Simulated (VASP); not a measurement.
Computed with PBE GGA, VASP's PBE PAW potentials (set 64) (plane waves; VASP).

VASP input:

KPOINTS:
```
Automatic mesh
0
Gamma
6 6 6
0 0 0
```

INCAR:
```
NELM = 100
EDIFF = 1E-6   ! SCF stop (eV)
LCHARG = F
LASPH = T   ! aspherical one-centre terms
LREAL = F   ! projection in real space or not
SIGMA = 0.05
ISMEAR = 0   ! Gaussian
LWAVE = F
LMAXMIX = 4
GGA = PE   ! PBE
SYSTEM = Li2Se
ENCUT = 520   ! plane-wave cut-off (eV)
ISIF = 2
PREC = Accurate
ALGO = Fast   ! Davidson, then RMM-DIIS
```

### POSCAR
```
Li2Se
1
    0.0000000000     3.0600000000     3.0600000000
    3.0600000000     0.0000000000     3.0600000000
    3.0600000000     3.0600000000     0.0000000000
Li Se
2 1
Direct
  0.2500000000   0.2500000000   0.2500000000
  0.7500000000   0.7500000000   0.7500000000
  0.0000000000   0.0000000000   0.0000000000
```

POTCAR, in this order: Li_sv Se (PBE.64 set). Program: vasp_std.

Output

File OUTCAR:
```
 ion  position               nearest neighbor table
   1  0.250  0.250  0.250-   3 2.65   3 2.65   3 2.65   3 2.65
   2  0.750  0.750  0.750-   3 2.65   3 2.65   3 2.65   3 2.65
   3  0.000  0.000  0.000-   2 2.65   2 2.65   2 2.65   1 2.65   2 2.65   1 2.65   1 2.65   1 2.65
  LATTYP: Found a face centered cubic cell.
 ALAT       =     6.1200000000
 Subroutine PRICEL returns:
 Original cell was already a primitive cell.
 Subroutine GETGRP returns: Found 48 space group operations
The static configuration has the point symmetry O_h .
The dynamic configuration has the point symmetry O_h .
 Subroutine INISYM returns: Found 48 space group operations
 Subroutine IBZKPT returns following result:
 Found     16 irreducible k-points:

 Following reciprocal coordinates:
            Coordinates               Weight
  0.000000  0.000000  0.000000      1.000000
  0.166667  0.000000  0.000000      8.000000
  0.333333  0.000000  0.000000      8.000000
  0.500000  0.000000  0.000000      4.000000
  0.166667  0.166667  0.000000      6.000000
  0.333333  0.166667  0.000000     24.000000
  0.500000  0.166667  0.000000     24.000000
 -0.333333  0.166667  0.000000     24.000000
 -0.166667  0.166667  0.000000     12.000000
  0.333333  0.333333  0.000000      6.000000
  0.500000  0.333333  0.000000     24.000000
 -0.333333  0.333333  0.000000     12.000000
  0.500000  0.500000  0.000000      3.000000
  0.500000  0.333333  0.166667     24.000000
 -0.333333  0.333333  0.166667     24.000000
 -0.333333  0.500000  0.166667     12.000000
   k-points           NKPTS =     16   k-points in BZ     NKDIM =     16   number of bands    NBANDS=     10
   number of dos      NEDOS =    301   number of ions     NIONS =      3
   total plane-waves  NPLWV =  32768
   dimension x,y,z NGX =    32 NGY =   32 NGZ =   32
   dimension x,y,z NGXF=    64 NGYF=   64 NGZF=   64
   ions per type =               2   1
   PREC   = accura    normal or accurate (medium, high low for compatibility)
   ISTART =      0    job   : 0-new  1-cont  2-samecut
   ICHARG =      2    charge: 1-file 2-atom 10-const
   ISPIN  =      1    spin polarized calculation?
   LNONCOLLINEAR =      F non collinear calculations
   LSORBIT =      F    spin-orbit coupling
   INIWAV =      1    electr: 0-lowe 1-rand  2-diag
   ENCUT  =  520.0 eV  38.22 Ry    6.18 a.u.   8.05  8.05  8.05*2*pi/ulx,y,z
   NELM   =    100;   NELMIN=  2; NELMDL= -5     # of ELM steps
   EDIFF  = 0.1E-05   stopping-criterion for ELM
   LREAL  =      F    real-space projection
   NLSPLINE    = F    spline interpolate recip. space projectors
   LMAXMIX     =    4 max onsite mixed and CHGCAR
   VOSKOWN=      0    Vosko Wilk Nusair interpolation
   EDIFFG = 0.1E-04   stopping-criterion for IOM
   NSW    =      0    number of steps for IOM
   NBLOCK =      1;   KBLOCK =      1    inner block; outer block
   IBRION =     -1    ionic relax: 0-MD 1-quasi-New 2-CG
   NFREE  =      0    steps in history (QN), initial steepest desc. (CG)
   ISIF   =      2    stress and relaxation
   ISYM   =      2    0-nonsym 1-usesym 2-fastsym
   TEIN   =    0.0    initial temperature
   TEBEG  =    0.0;   TEEND  =   0.0 temperature during run
   SMASS  =  -3.00    Nose mass-parameter (am)
   PSTRESS=    0.0 pullay stress
   NELECT =      12.0000    total number of electrons
   EFERMI =   0.00;   METHOD = LEGACY
   ISMEAR =     0;   SIGMA  =   0.05  broadening in eV -4-tet -1-fermi 0-gaus
   IALGO  =     68    algorithm
   LDIAG  =      T    sub-space diagonalisation (order eigenvalues)
   IMIX   =      4    mixing-type and parameters
     AMIX     =   0.40;   BMIX     =  1.00
     AMIX_MAG =   1.60;   BMIX_MAG =  1.00
     AMIN     =   0.10
   GGA     = PE    functional components
   VOSKOWN =     0    Vosko Wilk Nusair interpolation
...
```

OSZICAR:
```
       N       E                     dE             d eps       ncg     rms          rms(c)
DAV:   1     0.397743656898E+02    0.39774E+02   -0.56417E+03   320   0.115E+03
DAV:   2    -0.520109392983E+01   -0.44975E+02   -0.43148E+02   392   0.194E+02
DAV:   3    -0.109505617979E+02   -0.57495E+01   -0.57330E+01   570   0.553E+01
DAV:   4    -0.112983145742E+02   -0.34775E+00   -0.34743E+00   460   0.133E+01
DAV:   5    -0.113059020853E+02   -0.75875E-02   -0.75866E-02   482   0.194E+00    0.271E+00
RMM:   6    -0.111184528261E+02    0.18745E+00   -0.23181E-01   388   0.227E+00    0.167E+00
RMM:   7    -0.111071882753E+02    0.11265E-01   -0.21225E-01   416   0.222E+00    0.712E-01
RMM:   8    -0.111149214512E+02   -0.77332E-02   -0.23051E-02   453   0.117E+00    0.257E-01
RMM:   9    -0.111151612170E+02   -0.23977E-03   -0.15728E-02   511   0.668E-01    0.127E-01
RMM:  10    -0.111159110039E+02   -0.74979E-03   -0.54920E-03   479   0.385E-01    0.147E-01
RMM:  11    -0.111161040642E+02   -0.19306E-03   -0.22556E-03   496   0.254E-01    0.480E-02
RMM:  12    -0.111162053167E+02   -0.10125E-03   -0.87124E-04   554   0.158E-01    0.608E-02
RMM:  13    -0.111162500184E+02   -0.44702E-04   -0.36074E-04   491   0.969E-02    0.646E-02
RMM:  14    -0.111162733124E+02   -0.23294E-04   -0.26643E-04   501   0.119E-01    0.184E-01
RMM:  15    -0.111163135912E+02   -0.40279E-04   -0.17535E-04   528   0.938E-02    0.212E-01
RMM:  16    -0.111162917745E+02    0.21817E-04   -0.47572E-05   479   0.626E-02    0.170E-01
RMM:  17    -0.111162511709E+02    0.40604E-04   -0.15712E-04   558   0.908E-02    0.615E-02
RMM:  18    -0.111162363768E+02    0.14794E-04   -0.63895E-05   510   0.612E-02    0.564E-03
RMM:  19    -0.111162337190E+02    0.26578E-05   -0.22909E-05   505   0.383E-02    0.107E-02
RMM:  20    -0.111162352560E+02   -0.15370E-05   -0.27135E-06   377   0.177E-02    0.633E-03
RMM:  21    -0.111162368902E+02   -0.16342E-05   -0.16384E-06   320   0.143E-02    0.184E-03
RMM:  22    -0.111162372140E+02   -0.32382E-06   -0.10128E-06   305   0.116E-02
   1 F= -.11116237E+02 E0= -.11116237E+02  d E =-.723416E-14
```

File OUTCAR:
```
------------------------ aborting loop because EDIFF is reached ----------------------------------------
  FORCE on cell =-STRESS in cart. coord.  units (eV):
  Direction    XX          YY          ZZ          XY          YZ          ZX
  --------------------------------------------------------------------------------------
  Total       -0.6138543     -0.6138543     -0.6138543      0.0000000      0.0000000      0.0000000
  in kB      -17.1625419    -17.1625419    -17.1625419      0.0000000      0.0000000      0.0000000
  external PRESSURE =     -17.1625419 kB  Pullay stress =       0.0000000 kB
  volume of cell :       57.31
      direct lattice vectors                 reciprocal lattice vectors
     0.000000000  3.060000000  3.060000000    -0.163398693  0.163398693  0.163398693
     3.060000000  0.000000000  3.060000000     0.163398693 -0.163398693  0.163398693
     3.060000000  3.060000000  0.000000000     0.163398693  0.163398693 -0.163398693
 POSITION                                       TOTAL-FORCE (eV/Angst)
 -----------------------------------------------------------------------------------
      1.53000      1.53000      1.53000         0.000000      0.000000     -0.000000
      4.59000      4.59000      4.59000        -0.000000     -0.000000      0.000000
      0.00000      0.00000      0.00000         0.000000     -0.000000     -0.000000
 -----------------------------------------------------------------------------------
    total drift:                                0.000000     -0.000000      0.000000
  FREE ENERGIE OF THE ION-ELECTRON SYSTEM (eV)
  ---------------------------------------------------
  free  energy   TOTEN  =       -11.1162372140 eV

  energy  without entropy=      -11.1162372140  energy(sigma->0) =      -11.11623721
```
(Selected blocks of OUTCAR.)

The compound is Li2Se in the antifluorite structure. The cell was not relaxed at this level. The run is one of a series of settings (ALGO = Fast against the base run), some of them coarse on purpose.
